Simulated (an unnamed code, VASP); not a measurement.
# Hf (linear Hf chain): VASP beside the unnamed code

Aim: how closely do two programs agree when they are given the same cell, functional and k mesh? The structure shown is the end of the unnamed-code relaxation below.

Method: plane waves, with VASP 6.6.1 beside it; PBE and LDA, in the unnamed code.

In doubt: warnings of the run leave room for a lower electronic state (step 5), so energies may not be the lowest and differences between runs may mislead.

## (1) The structure

The cell holds 2 atoms: 2 Hf. Cell: a = 7.500 Å, b = 7.500 Å, c = 5.238 Å, α = 90.0°, β = 90.0°, γ = 90.0°. Vacuum lies along a and b. The structure's axis is c.

Coordinates:

```cif
data_structure
_symmetry_space_group_name_H-M 'P 1'
_symmetry_Int_Tables_number 1
_cell_length_a 7.5000
_cell_length_b 7.5000
_cell_length_c 5.2380
_cell_angle_alpha 90.000
_cell_angle_beta 90.000
_cell_angle_gamma 90.000
_cell_volume 294.64
loop_
_atom_site_label
_atom_site_type_symbol
_atom_site_fract_x
_atom_site_fract_y
_atom_site_fract_z
_atom_site_occupancy
Hf1 Hf 0.50000 0.50000 0.00000 1
Hf2 Hf 0.50000 0.50000 0.50000 1
```

## (2) the unnamed code: relaxation, PBE

The unnamed code runs on its default PAW (the set named soft_2) files.

This run makes the geometry at which the two programs are then compared.

The input, input.yaml:

```yaml
crystal:
  lattice:
    - [7.5, 0.0, 0.0]
    - [0.0, 7.5, 0.0]
    - [0.0, 0.0, 6.65]
  atoms:
    - { symbol: Hf, position: [0.5, 0.5, 0.0] }
    - { symbol: Hf, position: [0.5, 0.5, 0.5] }
kpoints:
  mp_grid: { grid: [1, 1, 13] }
scf:
  occupations: { method: fermi_dirac, width: 0.05 }
hamiltonian:
  xc: pbe
relax:
  cell: { fix: [a, b, alpha, beta, gamma] }
  max_steps: 60
```

The run is started by

```
$ dft run input.yaml --threads 4 --pin off --max-ram 8192MiB --backend cpu --events-out ev --progress --plain --runs-dir out
```

Numbers of over 12 decimals in the logs are rounded to 6 here.

Log:

```text
Engine: dft, aarch64-unknown-linux-gnu
Pseudopotentials: kind: paw
Pseudopotential: Hf, paw, valence charge 26, recommended cutoff 420 eV (normal), Hf.paw
Functional definition: PBE
  parameter kappa = 0.804
  parameter beta = 0.066725
  exchange = pbe_x(kappa = kappa, mu = beta*pi^2/3)
  correlation = pbe_c(beta = beta)
Crystal: 2 atoms, lattice volume = 374.062 Å³
Basis set: ecut = 420 eV, 7343 PW (Γ), exchange–correlation on 108×108×90 points (8 copies of the dense FFT grid, shifted against one another)
Bands: 32, of which v1, the nominal top of the filled ones, is band 26 counted from 1 (25 counted from 0)
Symmetry: 32 space group operations
Space group: P4/mmm (ITA 123), of the structure as read, at distance tolerance 7.2e-5 Å
k-points: 7 of 13
Non-local potential: Hf, projectors of the file, l = 0: 3, l = 1: 2, l = 2: 2, l = 3: 3
PAW form: soft (Blöchl's): semilocal exchange-correlation on the pseudo side does not see the compensation charge
PAW one-centre angular grid: Hf, 590 points (default); XC on 64 Gauss nodes
Initial density: superposition of atomic densities (neutral atoms: chi_scale 0, normalization atom), corrected by the library's trained network
Initial wavefunctions: pseudopotential atomic-orbital guess
Functional: x = pbe(κ = 0.804, μ = 0.219515), c = pbe(β = 0.066725)
SCF iter   1: F=—  HF=-31432.612476 eV  |F-HF|=—  |Δ(HF+E_count)|=         —  Δρ=4.10e-3  dr2=4.36e-2  ethr=1.77e-3  ⟨swp⟩=6.0  Hψ=776  notcnv=0
preconditioner: auto → LDOS  [metal: Δε(μ)=0.094 eV  Ē_g=11.400 eV  σ=0.050 eV  W_gap=0.43  n_scr=48 (ndim 8)  ℏωp=11.5 eV  f_vac=0.644  D(μ)=7.24/eV (n_scr^D=30)  β→1.0]
SCF iter   2: F=—  HF=-31432.613982 eV  |F-HF|=—  |Δ(HF+E_count)|=   1.51e-3  Δρ=1.03e-3  dr2=7.76e-3  ethr=8.38e-5  ⟨swp⟩=3.0  Hψ=507  notcnv=0
SCF iter   3: F=—  HF=-31432.615583 eV  |F-HF|=—  |Δ(HF+E_count)|=   1.60e-3  Δρ=7.99e-4  dr2=2.73e-3  ethr=1.49e-5  ⟨swp⟩=2.0  Hψ=409  notcnv=0
SCF iter   4: F=—  HF=-31432.613901 eV  |F-HF|=—  |Δ(HF+E_count)|=   1.68e-3  Δρ=2.72e-4  dr2=3.51e-4  ethr=5.26e-6  ⟨swp⟩=2.0  Hψ=409  notcnv=0
SCF iter   5: F=—  HF=-31432.613839 eV  |F-HF|=—  |Δ(HF+E_count)|=   6.20e-5  Δρ=9.17e-5  dr2=8.61e-5  ethr=6.75e-7  ⟨swp⟩=2.0  Hψ=407  notcnv=0
SCF iter   6: F=—  HF=-31432.613666 eV  |F-HF|=—  |Δ(HF+E_count)|=   1.73e-4  Δρ=2.56e-5  dr2=7.69e-6  ethr=1.66e-7  ⟨swp⟩=2.0  Hψ=262  notcnv=0
SCF iter   7: F=—  HF=-31432.613666 eV  |F-HF|=—  |Δ(HF+E_count)|=   5.84e-7  Δρ=5.51e-6  dr2=2.16e-7  ethr=1.48e-8  ⟨swp⟩=2.1  Hψ=276  notcnv=0
SCF iter   8: F=-31432.613667 eV  HF=-31432.613667 eV  |F-HF|=3.82e-9  |Δ(HF+E_count)|=   1.15e-7  Δρ=9.78e-7  dr2=4.13e-9  ethr=1.92e-10  ⟨swp⟩=5.0  Hψ=821  notcnv=0
SCF 1 converged in 8 iterations: F = -31432.613667 eV  dr2 = 4.13e-9
  greatest PAW one-centre occupation: 0.999 electrons in one spin orbital (limit 2), on the Hf atom at site 1 (counted from 0), in its partial waves of l = 0
relax step   1: F+E_penalty+E_count = -31432.61366658 eV  Δ(F+E_penalty+E_count) = +0.000e0 eV  max|allowed force component| = 1.262e-29 eV/Å  Δτ_max = 0.0000 Å  P = -1.600 GPa  Ω = 374.062 Å³  fix = [a, b, alpha, beta, gamma]  reactions: a -0.334, b -0.334 GPa  (8 SCF iters, dr2 threshold 1.00e-7 eV, accepted)
[...]
relax step   5: F+E_penalty+E_count = -31434.32564261 eV  Δ(F+E_penalty+E_count) = -2.755e-1 eV  max|allowed force component| = 1.578e-29 eV/Å  Δτ_max = 0.0000 Å  P = -0.660 GPa  Ω = 301.120 Å³  energy of the carried Pulay correction = +3.421e-3 eV  fix = [a, b, alpha, beta, gamma]  reactions: a -0.367, b -0.367 GPa  (10 SCF iters, dr2 threshold 2.00e-7 eV, accepted)
[...]
relax step   6: F+E_penalty+E_count = -31434.33305533 eV  Δ(F+E_penalty+E_count) = -7.413e-3 eV  max|allowed force component| = 1.262e-29 eV/Å  Δτ_max = 0.0000 Å  P = +0.086 GPa  Ω = 289.278 Å³  energy of the carried Pulay correction = +4.027e-3 eV  fix = [a, b, alpha, beta, gamma]  reactions: a -0.386, b -0.386 GPa  (8 SCF iters, dr2 threshold 2.00e-7 eV, accepted)
[...]
relax step   7: F+E_penalty+E_count = -31434.35097772 eV  Δ(F+E_penalty+E_count) = -1.792e-2 eV  max|allowed force component| = 3.155e-29 eV/Å  Δτ_max = 0.0000 Å  P = -0.243 GPa  Ω = 294.636 Å³  energy of the carried Pulay correction = +3.751e-3 eV  fix = [a, b, alpha, beta, gamma]  reactions: a -0.379, b -0.379 GPa  (7 SCF iters, dr2 threshold 2.00e-7 eV, accepted)
[...]
relax step   8: F+E_penalty+E_count = -31434.34920770 eV  Δ(F+E_penalty+E_count) = +1.770e-3 eV  max|allowed force component| = 3.155e-29 eV/Å  Δτ_max = 0.0000 Å  P = -0.247 GPa  Ω = 294.636 Å³  fix = [a, b, alpha, beta, gamma]  reactions: a -0.382, b -0.382 GPa  stress off target by 2.42e-2 GPa on what of the cell is left free  SCF on the basis re-selected at this cell (its energy is not comparable with the rows above)  (8 SCF iters)
basis re-selected at this cell: Δ(F+E_penalty+E_count) = +1.770e-3 eV, ΔP = -0.004 GPa vs the last step (what re-selecting the basis moved, of the pressure what is left beyond the Pulay correction that the steps carried, after the strain that the cell walked since its last selection, with what the two solves' SCF thresholds leave and, on support functions, any second-order correction that the steps lacked; it is no measure of the basis error at this ecutwfc). The dense FFT grid was sized anew with the basis: this SCF ran on 54×54×36 points, the steps before it on 54×54×45, so part of this shift can come from that change (see relax.cell in the input reference). [rest of the remark cut]
SCF converged after 8 iterations
Free energy (F): -31434.349208 eV
Harris-Foulkes:  -31434.349208 eV  (|F-HF|=7.28e-12)
Internal energy: -31434.291808 eV  (E = F + TS)
E sigma→0 (E₀):  -31434.320508 eV
Entropy (-TS):   -0.057400 eV (-28.700 meV/atom)
Fermi energy:    0.325598 eV
--- Per-component energies (eV) ---
  E_band       = -972.644534
  E_kinetic    = 850.994079
  E_local      = -23473.169833  (includes V_loc(G=0)·N_el)
  E_nonlocal   = -2488.875762
  E_hartree    = 10910.710099
  E_xc         = -595.534413
  E_vxc        = -525.780255  (∫ρ·V_xc dr)
  E_paw        = -13855.685975  (= ΣΔE_a)
  E_vpaw       = 2842.766819  (= ΣTr[D̂ρ^β])
  E_aug_tail   = -0.000003  (compensation charges beyond the density's cutoff)
  E_ewald      = -2782.730001
  E_smearing   = -0.057400  (= −TS)
  E_closure    = -0.000000  (closes the sum)
  Σ components = -31434.349208   (vs F -31434.349208, Δ=0.00e0)
--- Forces (eV/Å), atoms counted from 1 ---
  atom   1  Hf    -0.00000000     0.00000000     0.00000000
  atom   2  Hf    -0.00000000     0.00000000     0.00000000
  max |Σ_I F_I| component: 7.57e-29 eV/Å
--- Stress (GPa, compression-positive) ---
       -0.382094       0.000000       0.000000
        0.000000      -0.382094       0.000000
        0.000000       0.000000       0.024189
  P = ⅓ Tr σ = -0.2467 GPa (-2.467 kbar)
--- Relaxed structure (7 steps of the walk, 7 accepted, 1 SCFs on fresh bases) ---
  F+E_penalty+E_count = -31434.34920770 eV   max|allowed force component| = 3.155e-29 eV/Å   (the final SCF, on the basis selected at the relaxed cell)
  cell:  # Å, volume = 294.6357 Å³
    - [7.5, 0, 0.0]
    - [0, 7.5, 0.0]
    - [0.0, 0.0, 5.237969]
  atoms:
    - { symbol: Hf, position: [0.5, 0.5, 0.0] }
    - { symbol: Hf, position: [0.5, 0.5, 0.500000] }
```

Run time: 9.3 s. Hardware: 4 threads of Arm Neoverse V2, shared host.

## (3) VASP: single point, PBE, pair 1

The same cell, functional, mesh and smearing now go to VASP, with its own data sets.

Lines of VASP's logs that name or quote its potential files are left out.

The input, INCAR:

```
SYSTEM = Hf
PREC = Accurate
ENCUT = 500
EDIFF = 1E-06
NELM = 120
ISMEAR = -1
SIGMA = 0.05
LREAL = .FALSE.
ALGO = Normal
GGA = PE
NBANDS = 16
LASPH = .TRUE.
LORBIT = 11
LWAVE = .FALSE.
LCHARG = .FALSE.
ISIF = 2
GGA_COMPAT = .FALSE.
KPAR = 2
```

The input, POSCAR:

```
Hf
1.0
    7.5000000000      0.0000000000      0.0000000000
    0.0000000000      7.5000000000      0.0000000000
    0.0000000000      0.0000000000      5.2379686559
Hf
2
Direct
    0.5000000000      0.5000000000      0.0000000000
    0.5000000000      0.5000000000      0.5000000000
```

The input, KPOINTS:

```
Automatic mesh
0
Gamma
1 1 13
0 0 0
```

Potentials, in the order of the species: Hf_pv (PBE family, release 64).

The run is started by

```
$ mpirun -np 2 vasp_std
```

Log:

```text
[banner, memory and clock lines left out]
running    2 mpi-ranks, on    1 nodes
 distrk:  each k-point on    1 cores,    2 groups
 distr:  one band on    1 cores,    1 groups

 POSCAR found type information on POSCAR Hf
 POSCAR found :  1 types and       2 ions
 LDA part: xc-table for (Slater+PW92), standard interpolation
 POSCAR, INCAR and KPOINTS ok, starting setup
 FFT: planning ... GRIDC
 FFT: planning ... GRID_SOFT
 FFT: planning ... GRID
 WAVECAR not read
 entering main loop
       N       E                     dE             d eps       ncg     rms          rms(c)
DAV:   1     0.326385232380E+02    0.32639E+02   -0.97655E+03   312   0.866E+02
DAV:   2    -0.735969709212E+01   -0.39998E+02   -0.38545E+02   320   0.133E+02
DAV:   3    -0.126039561229E+02   -0.52443E+01   -0.50383E+01   256   0.304E+01
DAV:   4    -0.128158524742E+02   -0.21190E+00   -0.20965E+00   360   0.623E+00
DAV:   5    -0.128237041143E+02   -0.78516E-02   -0.78169E-02   336   0.821E-01    0.288E+01
DAV:   6    -0.118099047030E+02    0.10138E+01   -0.63790E-01   328   0.464E+00    0.151E+01
DAV:   7    -0.114658167668E+02    0.34409E+00   -0.86911E-01   288   0.523E+00    0.178E+00
DAV:   8    -0.114613540666E+02    0.44627E-02   -0.58410E-02   280   0.120E+00    0.135E+00
DAV:   9    -0.114665153637E+02   -0.51613E-02   -0.15051E-02   360   0.709E-01    0.138E+00
DAV:  10    -0.114633515658E+02    0.31638E-02   -0.83678E-03   336   0.505E-01    0.284E-01
DAV:  11    -0.114636193828E+02   -0.26782E-03   -0.79377E-04   328   0.119E-01    0.694E-02
DAV:  12    -0.114639646910E+02   -0.34531E-03   -0.20337E-04   344   0.667E-02    0.668E-02
DAV:  13    -0.114641835267E+02   -0.21884E-03   -0.12425E-04   320   0.456E-02    0.538E-02
DAV:  14    -0.114642263106E+02   -0.42784E-04   -0.40640E-05   320   0.250E-02    0.119E-02
DAV:  15    -0.114642472155E+02   -0.20905E-04   -0.20810E-05   328   0.198E-02    0.201E-02
DAV:  16    -0.114642473946E+02   -0.17914E-06   -0.87691E-07   304   0.418E-03
   1 F= -.11464247E+02 E0= -.11435229E+02  d E =-.580372E-01
```

Parts of OUTCAR (step 3):

```text
ion  position               nearest neighbor table
   1  0.500  0.500  0.000-   2 2.62   2 2.62
   2  0.500  0.500  0.500-   1 2.62   1 2.62

  LATTYP: Found a simple tetragonal cell.
 ALAT       =     7.5000000000
 C/A-ratio  =     0.6983958208

 Subroutine GETGRP returns: Found 16 space group operations
 (whereof 16 operations were pure point group operations)

The static configuration has the point symmetry D_4h.

 Found      7 irreducible k-points:

   k-points           NKPTS =      7   k-points in BZ     NKDIM =      7   number of bands    NBANDS=     16

   dimension x,y,z NGX =    56 NGY =   56 NGZ =   40
   dimension x,y,z NGXF=   112 NGYF=  112 NGZF=   80

   ENCUT  =  500.0 eV  36.75 Ry    6.06 a.u.  13.67 13.67  9.55*2*pi/ulx,y,z

   NELECT =      20.0000    total number of electrons

 k-points in reciprocal lattice and weights: Automatic mesh
   0.00000000  0.00000000  0.00000000       0.077
   0.00000000  0.00000000  0.07692308       0.154
   0.00000000  0.00000000  0.15384615       0.154
   0.00000000  0.00000000  0.23076923       0.154
   0.00000000  0.00000000  0.30769231       0.154
   0.00000000  0.00000000  0.38461538       0.154
   0.00000000  0.00000000  0.46153846       0.154

 average (electrostatic) potential at core
       1 -45.0168       2 -45.0168

 E-fermi :  -1.9545

 k-point     1 :       0.0000    0.0000    0.0000
  band No.  band energies     occupation
    ...
      7      -5.8234      2.00000
      8      -3.2986      2.00000
      9      -3.2986      2.00000
     10      -2.9179      2.00000
     11      -1.9246      0.70954
     12      -1.7910      0.07313
     13      -0.7801      0.00000
     14      -0.7801      0.00000
     15      -0.4283      0.00000
     16       0.2052      0.00000

 k-point     2 :       0.0000    0.0000    0.0769
  band No.  band energies     occupation
    ...
      7      -5.7443      2.00000
      8      -3.2558      2.00000
      9      -3.2558      2.00000
     10      -2.8610      2.00000
     11      -1.9015      0.51440
     12      -1.7687      0.04750
     13      -0.7885      0.00000
     14      -0.7885      0.00000
     15      -0.6109      0.00000
     16       0.1594      0.00000

 k-point     3 :       0.0000    0.0000    0.1538
  band No.  band energies     occupation
    ...
      6     -31.9074      2.00000
      7      -5.5153      2.00000
      8      -3.1289      2.00000
      9      -3.1289      2.00000
     10      -2.6867      2.00000
     11      -1.8326      0.16065
     12      -1.7025      0.01286
     13      -1.0370      0.00000
     14      -0.8210      0.00000
     15      -0.8210      0.00000
    ...

  Total       -0.7079905     -0.7079905     -0.2946578      0.0000000      0.0000000      0.0000000
  in kB       -3.8499278     -3.8499278     -1.6022974      0.0000000      0.0000000      0.0000000
  external PRESSURE =      -3.1007177 kB  Pullay stress =       0.0000000 kB

  energy-cutoff  :      500.00
  volume of cell :      294.64
      direct lattice vectors                 reciprocal lattice vectors
     7.500000000  0.000000000  0.000000000     0.133333333  0.000000000  0.000000000
     0.000000000  7.500000000  0.000000000     0.000000000  0.133333333  0.000000000
     0.000000000  0.000000000  5.237968656     0.000000000  0.000000000  0.190913704

 POSITION                                       TOTAL-FORCE (eV/Angst)
 -----------------------------------------------------------------------------------
      3.75000      3.75000      0.00000         0.000000      0.000000     -0.000000
      3.75000      3.75000      2.61898         0.000000      0.000000      0.000000
 -----------------------------------------------------------------------------------
    total drift:                                0.000000      0.000000      0.000000

  FREE ENERGIE OF THE ION-ELECTRON SYSTEM (eV)
  ---------------------------------------------------
  free  energy   TOTEN  =       -11.4642473946 eV

  energy  without entropy=      -11.4062102210  energy(sigma->0) =      -11.43522881

 total charge
# of ion       s       p       d       tot
------------------------------------------
    1        0.466   6.069   1.685   8.220
    2        0.466   6.069   1.685   8.220
--------------------------------------------------
tot          0.931  12.138   3.370  16.439

[... 3 further parts left out ...]
```

Harder data sets than Hf_pv exist (the GW ones), and pressures, volumes and forces can shift noticeably with them.

## (4) Side by side

Known differences besides the potentials themselves: the data sets hold 52 valence electrons in the unnamed code (on its default PAW (the set named soft_2) files) and 20 in VASP; the cutoff is 420 eV in the unnamed code and 500 eV in VASP; the unnamed code's pressure holds a Pulay correction, VASP's none. Total energies have different zeros and are not compared.

The two programs side by side:

```
      quantity  unnamed  VASP  difference
pressure (GPa)   -0.25  -0.31       +0.06
```

Our record labels this cell a metal in the unnamed code alone; each run is judged by its own test, so with a small gap or wide smearing the label says little about the levels.

## (5) the unnamed code: relaxation, LDA

This run makes the geometry at which the two programs are then compared. The cell compared in this pair holds 283.60 Å³, against 294.64 Å³ for the pair before.

The structure compared here is the end of the unnamed-code relaxation.

input.yaml, the sections that differ from step 2:

```yaml
crystal:
  lattice:
    - [7.5, 0.0, 0.0]
    - [0.0, 7.5, 0.0]
    - [0.0, 0.0, 6.65]
  atoms:
    - { symbol: Hf, position: [0.5, 0.5, 0.0], spin: 1.0 }
    - { symbol: Hf, position: [0.5, 0.5, 0.5], spin: -1.0 }
magnetization:
  spin_polarized: true
hamiltonian:
  xc: lda
# kpoints, scf, relax: as in step 2
```

The run is started by

```
$ dft run input.yaml --threads 4 --pin off --max-ram 8192MiB --backend cpu --events-out ev --progress --plain --runs-dir out
```

Log:

```text
[...]
Crystal: 2 atoms, lattice volume = 374.062 Å³
Basis set: ecut = 420 eV, 7343 PW (Γ)
Bands: 33, of which v1, the nominal top of the filled ones, is band 26 counted from 1 (25 counted from 0)
Symmetry: 16 space group operations
[...]
k-points: 7 of 13
[...]
Starting moments: Σ|m| = 2 μB on 2 of 2 sites
[...]
0.000000      -0.441804       0.000000
        0.000000       0.000000       0.037155
  P = ⅓ Tr σ = -0.2822 GPa (-2.822 kbar)
--- Relaxed structure (7 steps of the walk, 7 accepted, 1 SCFs on fresh bases) ---
[...]
cell:  # Å, volume = 283.5957 Å³
    - [7.5, 0.0, 0.0]
    - [0.0, 7.5, 0.0]
    - [0.0, 0.0, 5.041701]
  atoms:
    - { symbol: Hf, position: [0.5, 0.5, 0.0] }
    - { symbol: Hf, position: [0.5, 0.5, 0.5] }
[key lines of the parts left out:]
SCF converged after 8 iterations
Magnetization: 0.0000 μB (26.0000 up, 26.0000 down)
Free energy (F): -30944.591934 eV
Fermi energy:    0.185240 eV
```

Elapsed: 25 s, on 4 threads of Arm Neoverse V2, shared host.

## (6) VASP: single point, LDA

The same cell, functional (in two slightly different forms), mesh and smearing now go to VASP, with its own data sets.

INCAR: that of step 3 with these lines changed.

```diff
@@ -4,3 +4,3 @@
 EDIFF = 1E-06
-NELM = 120
+NELM = 200
 ISMEAR = -1
@@ -9,5 +9,8 @@
 ALGO = Normal
-GGA = PE
-NBANDS = 16
+GGA = CA
+NBANDS = 17
+ISPIN = 2
+MAGMOM = 0 -0
 LASPH = .TRUE.
+LMAXMIX = 4
 LORBIT = 11
```

POSCAR: that of step 3 with these lines changed.

```diff
@@ -4,3 +4,3 @@
     0.0000000000      7.5000000000      0.0000000000
-    0.0000000000      0.0000000000      5.2379686559
+    0.0000000000      0.0000000000      5.0417009986
 Hf
```

KPOINTS is that of step 3.

The projector-augmented-wave data sets are Hf_pv (LDA family, release 64).

The run is started by

```
$ mpirun -np 2 vasp_std
```

Log:

```text
[banner, memory and clock lines left out]
running    2 mpi-ranks, on    1 nodes
[...]
LDA part: xc-table for (Slater(with rela. corr.)+CA(PZ))
 , standard interpolation
 POSCAR, INCAR and KPOINTS ok, starting setup
[...]
entering main loop
       N       E                     dE             d eps       ncg     rms          rms(c)
DAV:   1     0.345182282846E+02    0.34518E+02   -0.99515E+03   668   0.822E+02
DAV:   2    -0.824205299432E+01   -0.42760E+02   -0.40793E+02   709   0.134E+02
DAV:   3    -0.137676051837E+02   -0.55256E+01   -0.53565E+01   586   0.288E+01
DAV:   4    -0.139533314657E+02   -0.18573E+00   -0.18309E+00   673   0.553E+00
[...]
DAV:  14    -0.122897290458E+02   -0.44661E-04   -0.47547E-05   609   0.267E-02    0.117E-02
DAV:  15    -0.122897534534E+02   -0.24408E-04   -0.12903E-05   528   0.106E-02    0.376E-02
DAV:  16    -0.122897534021E+02    0.51269E-07   -0.48253E-06   634   0.979E-03
   1 F= -.12289753E+02 E0= -.12251711E+02  d E =-.760855E-01  mag=    -0.0003
```

Parts of OUTCAR (step 6):

```text
  Total       -0.7940653     -0.7940653     -0.3558742     -0.0000000      0.0000000      0.0000000
  in kB       -4.4860820     -4.4860820     -2.0105160     -0.0000000      0.0000000      0.0000000
  external PRESSURE =      -3.6608933 kB  Pullay stress =       0.0000000 kB

 POSITION                                       TOTAL-FORCE (eV/Angst)
 -----------------------------------------------------------------------------------
      3.75000      3.75000      0.00000         0.000000      0.000000      0.000000
      3.75000      3.75000      2.52085         0.000000      0.000000     -0.000000
 -----------------------------------------------------------------------------------
    total drift:                                0.000000      0.000000      0.000000

  FREE ENERGIE OF THE ION-ELECTRON SYSTEM (eV)
  ---------------------------------------------------
  free  energy   TOTEN  =       -12.2897534021 eV

  energy  without entropy=      -12.2136679203  energy(sigma->0) =      -12.25171066

 magnetization (x)
# of ion       s       p       d       tot
------------------------------------------
    1       -0.000  -0.000  -0.000  -0.000
    2       -0.000  -0.000  -0.000  -0.000
--------------------------------------------------
tot         -0.000  -0.000  -0.000  -0.000

[... 3 further parts left out ...]
[key lines of the parts left out:]
E-fermi :  -2.1525
```

[end of part 1 of 2]

[Lines on the potential files, build, host, timing and source positions are cut from VASP's logs without a mark.]

[Logs are printed without paths, hosts, clocks, repeated set-up lines and the standing remarks that a program may print on its own settings, such as how far it seeks lower states.]

[Hosts, paths, dates, database ids (printed as entryN), source tags and the programs' standing remarks are cut or masked in the printed files.]

[VASP runs that did not converge can be left out without a line of their own.]
